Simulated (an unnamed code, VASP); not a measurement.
# ZnBr2 (rutile type (invented)) in two plane-wave programs, part 2 of 2

Wanted: the spread between two codes on one cell, functional and k mesh. The cell is generated by rule, not measured, and may not be a known phase. The cell is taken from a series of runs on this material, whose earlier steps may have relaxed, scaled, displaced or heated it; both programs get it as it stands.

VASP 6.6.1 and the unnamed code.

So far: Starting point; VASP: relaxation of cell and atoms, PBEsol.

**3. The unnamed code: relaxation of cell and atoms, PBEsol**

Level of this step: the unnamed code beside VASP: Kohn-Sham DFT, plane waves, PBEsol (unnamed code).

The unnamed code runs on its default PAW (the set named soft_2) files.

The same cell, functional and mesh now go to the unnamed code, which takes its cutoff from its data sets.

input.yaml reads:

```yaml
crystal:
  lattice:
    - [6.37813129, 0.0, 0.0]
    - [0.0, 6.37813129, 0.0]
    - [0.0, 0.0, 3.7091886573]
  atoms:
    - { symbol: Zn, position: [0.0, 0.0, 0.0] }
    - { symbol: Zn, position: [0.5, 0.5, 0.5] }
    - { symbol: Br, position: [0.3103578408, 0.3103578408, 0.0] }
    - { symbol: Br, position: [0.6896421592, 0.6896421592, 0.0] }
    - { symbol: Br, position: [0.8103578408, 0.1896421592, 0.5] }
    - { symbol: Br, position: [0.1896421592, 0.8103578408, 0.5] }
kpoints:
  mp_grid: { grid: [6, 6, 8] }
hamiltonian:
  xc: pbesol
scf:
  occupations: { method: fixed }
output:
  forces: true
  stress: true
  eigenvalues: true
relax:
  adjacent_minimum: "off"
  f_tol: 0.001
  max_steps: 60
  cell: { stress_tol: 0.01 }
```

On the command line:

```bash
$ dft run input.yaml --threads 4 --pin off --max-ram 9216MiB --backend cpu --events-out ev --progress --plain --runs-dir out
```

Numbers of over 12 decimals in the logs are rounded to 6 here.

What it wrote:

```text
Engine: dft, x86_64-unknown-linux-gnu
Pseudopotentials: kind: paw
Pseudopotential: Zn, paw, valence charge 12, recommended cutoff 420 eV (normal), Zn.paw
Pseudopotential: Br, paw, valence charge 7, recommended cutoff 420 eV (normal), Br.paw
Functional definition: PBEsol
  exchange = pbesol_x
  correlation = pbesol_c
Crystal: 6 atoms, lattice volume = 150.892 Å³
Basis set: ecut = 420 eV, 2969 PW (Γ), exchange–correlation on 90×90×50 points (8 copies of the dense FFT grid, shifted against one another)
Bands: 32, of which v1, the nominal top of the filled ones, is band 26 counted from 1 (25 counted from 0)
Symmetry: 16 space group operations
Space group: P42/mnm (ITA 136), of the structure as read, at distance tolerance 5.3e-5 Å
k-points: 50 of 288
Non-local potential: Zn, projectors of the file, l = 0: 2, l = 1: 2, l = 2: 3, l = 3: 1
Non-local potential: Br, projectors of the file, l = 0: 2, l = 1: 2, l = 2: 2
PAW form: soft (Blöchl's): semilocal exchange-correlation on the pseudo side does not see the compensation charge
PAW frozen core: Zn, regenerated for the run's functional, and the local potential with it (the file was generated under x = pbe(κ = 0.804, μ = 0.219515), c = pbe(β = 0.066725))
PAW frozen core: Br, regenerated for the run's functional, and the local potential with it (the file was generated under x = pbe(κ = 0.804, μ = 0.219515), c = pbe(β = 0.066725))
PAW one-centre angular grid: Zn, 590 points (default); XC on 64 Gauss nodes
PAW one-centre angular grid: Br, 110 points (default); XC on 64 Gauss nodes
Initial density: superposition of atomic densities (neutral atoms: chi_scale 0, normalization atom), corrected by the library's trained network
Initial wavefunctions: pseudopotential atomic-orbital guess
Functional: x = pbesol(κ = 0.804, μ = 0.123457), c = pbesol(β = 0.046)
SCF iter   1: F=—  HF=-17512.166428 eV  |F-HF|=—  |Δ(HF+E_count)|=         —  Δρ=3.37e-3  dr2=1.63e-2  ethr=1.77e-3  ⟨swp⟩=5.9  Hψ=7030  notcnv=0  defer=200
preconditioner: auto → Resta (q_TF=auto, 2.284 Å⁻¹)  ε∞=4.8  [insulator: Δε(μ)=1.735 eV  Ē_g=11.159 eV  n_scr=38 (ndim 8)  ℏωp=21.8 eV  f_vac=0.048  ε∞_Penn≈4.8]
SCF iter   2: F=—  HF=-17512.163448 eV  |F-HF|=—  |Δ(HF+E_count)|=   2.98e-3  Δρ=1.40e-3  dr2=4.76e-3  ethr=3.13e-5  ⟨swp⟩=2.1  Hψ=3261  notcnv=0  defer=200
SCF iter   3: F=—  HF=-17512.162820 eV  |F-HF|=—  |Δ(HF+E_count)|=   6.29e-4  Δρ=1.14e-3  dr2=1.03e-3  ethr=9.16e-6  ⟨swp⟩=2.4  Hψ=2747  notcnv=0  defer=200
SCF iter   4: F=—  HF=-17512.162371 eV  |F-HF|=—  |Δ(HF+E_count)|=   4.48e-4  Δρ=2.15e-4  dr2=4.79e-5  ethr=1.99e-6  ⟨swp⟩=2.0  Hψ=2708  notcnv=0  defer=200
SCF iter   5: F=—  HF=-17512.162387 eV  |F-HF|=—  |Δ(HF+E_count)|=   1.53e-5  Δρ=6.62e-5  dr2=1.11e-5  ethr=9.20e-8  ⟨swp⟩=2.0  Hψ=2818  notcnv=0  defer=188
SCF iter   6: F=—  HF=-17512.162386 eV  |F-HF|=—  |Δ(HF+E_count)|=   6.64e-7  Δρ=1.58e-5  dr2=4.36e-7  ethr=2.14e-8  ⟨swp⟩=2.4  Hψ=2756  notcnv=0  defer=191
SCF iter   7: F=-17512.162386 eV  HF=-17512.162386 eV  |F-HF|=1.18e-8  |Δ(HF+E_count)|=   1.98e-7  Δρ=2.94e-6  dr2=1.72e-8  ethr=1.92e-10  ⟨swp⟩=13.3  Hψ=9823  notcnv=0
SCF 1 converged in 7 iterations: F = -17512.162386 eV  dr2 = 1.72e-8
  greatest PAW one-centre occupation: 0.989 electrons in one spin orbital (limit 2), on the Zn atom at site 0 (counted from 0), in its partial waves of l = 2
relax step   1: F+E_penalty+E_count = -17512.16238627 eV  Δ(F+E_penalty+E_count) = +0.000e0 eV  max|allowed force component| = 1.342e-4 eV/Å  Δτ_max = 0.0000 Å  P = -0.001 GPa  Ω = 150.892 Å³  (7 SCF iters, dr2 threshold 1.00e-7 eV, accepted)
Initial density: handed on by an earlier stage of this run
Initial wavefunctions: pseudopotential atomic-orbital guess (no wavefunctions were taken with the density)
iter 1 solved again at ethr=6.88e-7 eV; its pass at ethr=3.10e-3 eV (dr2=3.58e-4 eV) is discarded
SCF iter   1: F=—  HF=-17512.162386 eV  |F-HF|=—  |Δ(HF+E_count)|=         —  Δρ=2.73e-6  dr2=1.49e-8  ethr=6.88e-7  ⟨swp⟩=4.2  Hψ=11640  notcnv=0  defer=200
eigensolver tolerance schedule: the retry pair's looser diagonalisation over-reported the residual by 23945.61 of it (diagonalisation noise at an unbounded share of the residual, at the tolerance the schedule requests for it); recorded, not acted on — ethr = c·dr2/N_el stays at c = 1.0e-1
preconditioner: auto → Resta (q_TF=auto, 2.284 Å⁻¹)  ε∞=4.8  [insulator: Δε(μ)=1.790 eV  Ē_g=11.179 eV  n_scr=38 (ndim 8)  ℏωp=21.8 eV  f_vac=0.047  ε∞_Penn≈4.8]
SCF iter   2: F=—  HF=-17512.162386 eV  |F-HF|=—  |Δ(HF+E_count)|=   2.94e-7  Δρ=2.32e-6  dr2=1.07e-8  ethr=2.87e-11  ⟨swp⟩=3.8  Hψ=4606  notcnv=0  defer=200
SCF iter   3: F=—  HF=-17512.162386 eV  |F-HF|=—  |Δ(HF+E_count)|=   4.97e-9  Δρ=1.06e-6  dr2=3.81e-9  ethr=2.07e-11  ⟨swp⟩=2.3  Hψ=2357  notcnv=0  defer=200
SCF iter   4: F=—  HF=-17512.162386 eV  |F-HF|=—  |Δ(HF+E_count)|=   2.47e-9  Δρ=6.04e-7  dr2=4.48e-10  ethr=7.33e-12  ⟨swp⟩=2.0  Hψ=2689  notcnv=0  defer=200
SCF iter   5: F=—  HF=-17512.162386 eV  |F-HF|=—  |Δ(HF+E_count)|=  2.80e-10  Δρ=5.04e-7  dr2=2.16e-10  ethr=1.00e-12  ⟨swp⟩=2.0  Hψ=2584  notcnv=0  defer=200
SCF iter   6: F=—  HF=-17512.162386 eV  |F-HF|=—  |Δ(HF+E_count)|=  1.46e-11  Δρ=6.46e-8  dr2=4.77e-12  ethr=1.00e-12  ⟨swp⟩=2.6  Hψ=2510  notcnv=0  defer=200
SCF iter   7: F=-17512.162386 eV  HF=-17512.162386 eV  |F-HF|=3.64e-12  |Δ(HF+E_count)|=  1.09e-11  Δρ=3.01e-8  dr2=9.10e-13  ethr=1.00e-12  ⟨swp⟩=14.4  Hψ=10977  notcnv=0
SCF 2 converged in 7 iterations: F = -17512.162386 eV  dr2 = 9.10e-13
relax step   2: F+E_penalty+E_count = -17512.16238628 eV  Δ(F+E_penalty+E_count) = -3.492e-9 eV  max|allowed force component| = 1.408e-4 eV/Å  Δτ_max = 0.0000 Å  P = -0.001 GPa  Ω = 150.892 Å³  stress off target by 5.25e-3 GPa  SCF on the basis re-selected at this cell (its energy is not comparable with the rows above)  (7 SCF iters)
basis re-selected at this cell: Δ(F+E_penalty+E_count) = -3.492e-9 eV, ΔP = +0.000 GPa vs the last step (what re-selecting the basis moved, of the pressure what is left beyond the Pulay correction that the steps carried, after the strain that the cell walked since its last selection, with what the two solves' SCF thresholds leave and, on support functions, any second-order correction that the steps lacked; it is no m [...]
SCF converged after 7 iterations
Free energy (F): -17512.162386 eV
Harris-Foulkes:  -17512.162386 eV  (|F-HF|=3.64e-12)
Internal energy: -17512.162386 eV  (E = F + TS)
E sigma→0 (E₀):  -17512.162386 eV
Fermi energy:    3.814874 eV
--- Per-component energies (eV) ---
  E_band       = -79.674619
  E_kinetic    = 795.074306
  E_local      = -5169.738207  (includes V_loc(G=0)·N_el)
  E_nonlocal   = 1521.113734
  E_hartree    = 2071.696383
  E_xc         = -1314.654533
  E_vxc        = -516.951349  (∫ρ·V_xc dr)
  E_paw        = -12401.318162  (= ΣΔE_a)
  E_vpaw       = -852.565036  (= ΣTr[D̂ρ^β])
  E_aug_tail   = -0.000793  (compensation charges beyond the density's cutoff)
  E_ewald      = -3016.298905
  E_core_change = 1.963791  (= ΣΔE_core)
  E_smearing   = -0.000000  (= −TS)
  E_closure    = 0.000000  (closes the sum)
  Σ components = -17512.162386   (vs F -17512.162386, Δ=0.00e0)
--- Forces (eV/Å), atoms counted from 1 ---
  atom   1  Zn     0.00000000    -0.00000000     0.00000000
  atom   2  Zn     0.00000000     0.00000000     0.00000000
  atom   3  Br    -0.00014075    -0.00014075     0.00000000
  atom   4  Br     0.00014075     0.00014075     0.00000000
  atom   5  Br    -0.00014075     0.00014075     0.00000000
  atom   6  Br     0.00014075    -0.00014075     0.00000000
  max |Σ_I F_I| component: 8.67e-18 eV/Å
--- Stress (GPa, compression-positive) ---
        0.001487       0.000000       0.000000
        0.000000       0.001487       0.000000
        0.000000       0.000000      -0.005248
  P = ⅓ Tr σ = -0.0008 GPa (-0.008 kbar)
--- Band table (eV; the first three rows and the last of 50) ---
  k-point 0: bands = [... 22 lower, 3.4180, 3.4928, 3.4928, 3.8149, 5.6044, 8.3726, 9.3164, 9.3164, ... 2 higher]
  k-point 1: bands = [... 22 lower, 2.8382, 3.5283, 3.5283, 3.7334, 6.2232, 8.8767, 9.9333, 9.9438, ... 2 higher]
  k-point 2: bands = [... 22 lower, 1.8767, 3.4210, 3.4210, 3.4811, 6.7403, 9.0814, 10.0349, 10.8188, ... 2 higher]
  k-point 49: bands = [... 22 lower, 2.9611, 2.9611, 3.0012, 3.0012, 6.6883, 6.6883, 10.1398, 10.1398, ... 2 higher]
--- Relaxed structure (1 steps of the walk, 1 accepted, 1 SCFs on fresh bases) ---
  F+E_penalty+E_count = -17512.16238628 eV   max|allowed force component| = 1.408e-4 eV/Å   (the final SCF, on the basis selected at the relaxed cell)
  cell:  # Å, volume = 150.8919 Å³
    - [6.37813129, 0.0, 0.0]
    - [0.0, 6.37813129, 0.0]
    - [0.0, 0.0, 3.7091886573]
  atoms:
    - { symbol: Zn, position: [0.0, 0.0, 0.0] }
    - { symbol: Zn, position: [0.500000, 0.500000, 0.500000] }
    - { symbol: Br, position: [0.310358, 0.310358, 0.0] }
    - { symbol: Br, position: [0.689642, 0.689642, 0.0] }
    - { symbol: Br, position: [0.810358, 0.189642, 0.500000] }
    - { symbol: Br, position: [0.189642, 0.810358, 0.500000] }
```

Run time: 6.6 s. Hardware: 4 threads of Intel Xeon Platinum 8488C (Sapphire Rapids), shared host; peak memory 0.61 GiB.

The column dr2 measures how far the density is from self-consistency, as an energy; F and HF (Harris–Foulkes) agree once it is small.

**4. Comparison**

Known differences besides the potentials themselves: fixed occupations in the unnamed code, narrow Gaussian smearing in VASP; the cutoff is 420 eV in the unnamed code and 500 eV in VASP; the unnamed code makes its cores anew for this functional, VASP keeps those of its PBE data sets; the unnamed code adds a Pulay correction to the stress that steers its cell, VASP none. Total energies have different zeros and are not compared.

The two programs side by side:

```csv
quantity,unnamed code,VASP,difference
volume (Å³),150.89,151.25,-0.23 %
"edge a after relaxation, in the typed setting (Å)",6.378,6.382,-0.06 %
"edge c after relaxation, in the typed setting (Å)",3.709,3.713,-0.11 %
```

**5. What came out**

```json
{"difference in volume (relaxation of cell and atoms, PBEsol)": "-0.23 %"}
```

In words: The difference in volume is -0.23 % (relaxation of cell and atoms, PBEsol), within the 1.2 % picked in this series as the mark of a large difference, as far as the stopping tolerances let one tell. 1 further pair of this series is not shown here. Such differences can come from data sets, numerical settings and the points named under the comparisons, not from the functional's error against experiment.

[Lines on the potential files, build, host, timing and source positions are cut from VASP's logs without a mark.]

[Logs are printed without paths, hosts, clocks, repeated set-up lines and the standing remarks that a program may print on its own settings, such as how far it seeks lower states.]

[Hosts, paths, dates, database ids (printed as entryN), source tags and the programs' standing remarks are cut or masked in the printed files.]

[VASP runs that did not converge can be left out without a line of their own.]
